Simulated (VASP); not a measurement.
Given:

```
CELL_PARAMETERS angstrom
      4.09255     2.03972     2.03972
      2.03972     4.09255     2.03972
      2.03972     2.03972     4.09255
ATOMIC_POSITIONS crystal
  Ni 0.00000 0.00000 0.00000
  Ni 0.50000 0.50000 0.50000
  O  0.25000 0.25000 0.25000
  O  0.75000 0.75000 0.75000
```
Starting moments (μB, in the order of the record's atoms Ni Ni O O): 1.4 -1.4 0.0 0.0.

Method: PBE GGA, VASP's PBE PAW potentials (set 64) (plane waves; VASP 6.6.1). Settings: 620 eV cut-off, 9×9×9 Γ-centred mesh, Gaussian smearing of 0.050 eV, potentials Ni O.

Q: The ions, cell shape and volume at an external pressure of 10.0 GPa are relaxed. What does this cell relax into?

A: 
```
CELL_PARAMETERS angstrom
      4.11837     2.05173     2.05173
      2.05173     4.11837     2.05173
      2.05173     2.05173     4.11837
ATOMIC_POSITIONS crystal
  Ni 0.00000 0.00000 0.00000
  Ni 0.50000 0.50000 0.50000
  O  0.25000 0.25000 0.25000
  O  0.75000 0.75000 0.75000
```
Space group R-3m (166), a slight rhombohedral distortion of cubic rock salt. The cell ends with 0.00 μB, on the sites 1.32 -1.32 0.00 0.00 μB.

Q: How do energy and volume change from the first to the last step?

A: The energy (σ→0) changes by -13.1 meV/atom and the volume by +2.0 %, in 3 ionic steps.

```json
[
 {"step": "1", "E(σ→0) (eV)": "-23.3837", "max force (eV/Å)": "0.000", "pressure (GPa)": "14.81", "volume (Å³)": "34.44"},
 {"step": "2", "E(σ→0) (eV)": "-23.4670", "max force (eV/Å)": "0.000", "pressure (GPa)": "5.92", "volume (Å³)": "35.74"},
 {"step": "3", "E(σ→0) (eV)": "-23.4361", "max force (eV/Å)": "0.000", "pressure (GPa)": "10.16", "volume (Å³)": "35.12"}
]
```

The compound is NiO in the rock salt, AFM-II order structure. This run relaxes it under an external pressure of 10 GPa. Symmetry was kept, so distortions that lower it aren't found.
